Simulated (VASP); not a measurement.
Input:

```
CELL_PARAMETERS angstrom
      2.78821     0.00000     0.00000
      0.00000     3.94312     0.00000
      0.00000     0.00000    31.93410
ATOMIC_POSITIONS crystal
  Pd 0.00000 0.00000 0.25989
  Pd 0.50000 0.50000 0.30355
  Pd 0.00000 0.00000 0.34720
  Pd 0.50000 0.50000 0.39086
  Pd 0.00000 0.00000 0.43452
  Pd 0.50000 0.50000 0.47817
  Pd 0.00000 0.00000 0.52183
  Pd 0.50000 0.50000 0.56548
  Pd 0.00000 0.00000 0.60914
  Pd 0.50000 0.50000 0.65280
  Pd 0.00000 0.00000 0.69645
  Pd 0.50000 0.50000 0.74011
```

These are PBE GGA, VASP's PBE PAW potentials (set 64) (plane waves; VASP) values and carry that method's errors. Numerical set-up: PREC = Normal, EDIFF = 1E-5, 400 eV cut-off, 10×7×1 Γ-centred mesh, first-order Methfessel-Paxton smearing of 0.10 eV, potentials Pd.

**Question.** The ions are relaxed. Predict the relaxed structure.

**Answer.** 
```
CELL_PARAMETERS angstrom
      2.78821     0.00000     0.00000
      0.00000     3.94312     0.00000
      0.00000     0.00000    31.93410
ATOMIC_POSITIONS crystal
  Pd 0.00000 0.00000 0.26219
  Pd 0.50000 0.50000 0.30182
  Pd 0.00000 0.00000 0.34715
  Pd 0.50000 0.50000 0.39063
  Pd 0.00000 0.00000 0.43438
  Pd 0.50000 0.50000 0.47820
  Pd 0.00000 0.00000 0.52180
  Pd 0.50000 0.50000 0.56562
  Pd 0.00000 0.00000 0.60937
  Pd 0.50000 0.50000 0.65285
  Pd 0.00000 0.00000 0.69818
  Pd 0.50000 0.50000 0.73781
```

**Question.** How much energy does the relaxation gain?

**Answer.** The energy (σ→0) changes by -4.6 meV/atom, in 9 ionic steps.

| step | E(σ→0) (eV) | max force (eV/Å) | pressure (GPa) | volume (Å³) |
|---|---|---|---|---|
| 1 | -60.3636 | 0.453 | -1.65 | 351.09 |
| 2 | -60.3944 | 0.315 | -1.53 | 351.09 |
| 3 | -60.4129 | 0.153 | -1.37 | 351.09 |
| 4 | -60.3997 | 0.222 | -0.99 | 351.09 |
| 5 | -60.4160 | 0.117 | -1.26 | 351.09 |
| 6 | -60.4159 | 0.121 | -1.25 | 351.09 |
| 7 | -60.4183 | 0.055 | -1.23 | 351.09 |
| 8 | -60.4190 | 0.035 | -1.19 | 351.09 |
| 9 | -60.4193 | 0.025 | -1.17 | 351.09 |

The cell is a thin slab with vacuum, built from Pd (fcc): (110) face.
